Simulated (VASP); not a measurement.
Calculation: r2SCAN meta-GGA, VASP's PBE PAW potentials (set 64) (plane waves; VASP 6.6.1).

Input for VASP

File POSCAR:
```
CdSe
1
    2.1684611177    -3.7558845876     0.0000000000
    2.1684611177     3.7558845876     0.0000000000
    0.0000000000     0.0000000000     7.0664854751
Cd Se
2 2
Direct
  0.6666670000   0.3333330000   0.5000101551
  0.3333330000   0.6666670000   0.0070858082
  0.6666670000   0.3333330000   0.8759898449
  0.3333330000   0.6666670000   0.3759898449
```

### INCAR
```
# general
SYSTEM  = CdSe
PREC    = Accurate
ENCUT   = 480
LREAL   = .FALSE.
LASPH   = .TRUE.

# electronic loop
EDIFF   = 1E-7
NELM    = 100
ALGO    = Normal
LMAXMIX = 4
LMIXTAU = .TRUE.

# smearing
ISMEAR  = 0
SIGMA   = 0.05

# functional
METAGGA = R2SCAN

# ions
ISIF    = 2

# output
LWAVE   = .FALSE.
LCHARG  = .FALSE.
```

**KPOINTS**
```
Automatic mesh
0
Gamma
6 6 4
0 0 0
```

POTCAR, in this order: Cd Se (PBE.64 set). Program: vasp_std.

Estimate the energy per atom (σ→0), largest force, band gap (on the k-mesh).

```
Item                               Result
------------------------  ---------------
energy per atom (σ→0)     -17.955 eV/atom
band gap (on the k-mesh)          1.08 eV
largest force                  0.329 eV/Å
```

File OSZICAR:
```
...
DAV:  21    -0.718202273177E+02   -0.48420E-04   -0.63551E-05  1110   0.836E-02    0.535E-03
DAV:  22    -0.718202473916E+02   -0.20074E-04   -0.15848E-05  1110   0.350E-02    0.546E-03
DAV:  23    -0.718202514912E+02   -0.40996E-05   -0.23624E-06  1238   0.102E-02    0.762E-03
DAV:  24    -0.718202543131E+02   -0.28219E-05   -0.18916E-06  1074   0.950E-03    0.339E-03
DAV:  25    -0.718202545137E+02   -0.20058E-06   -0.38908E-07  1176   0.389E-03    0.142E-03
DAV:  26    -0.718202546429E+02   -0.12923E-06   -0.20767E-08   600   0.150E-03    0.167E-03
DAV:  27    -0.718202546986E+02   -0.55745E-07   -0.80564E-08   672   0.196E-03
   1 F= -.71820255E+02 E0= -.71820255E+02  d E =-.109369E-10
```

The compound is CdSe in the wurtzite structure. This cell was strained or had an atom moved on purpose.
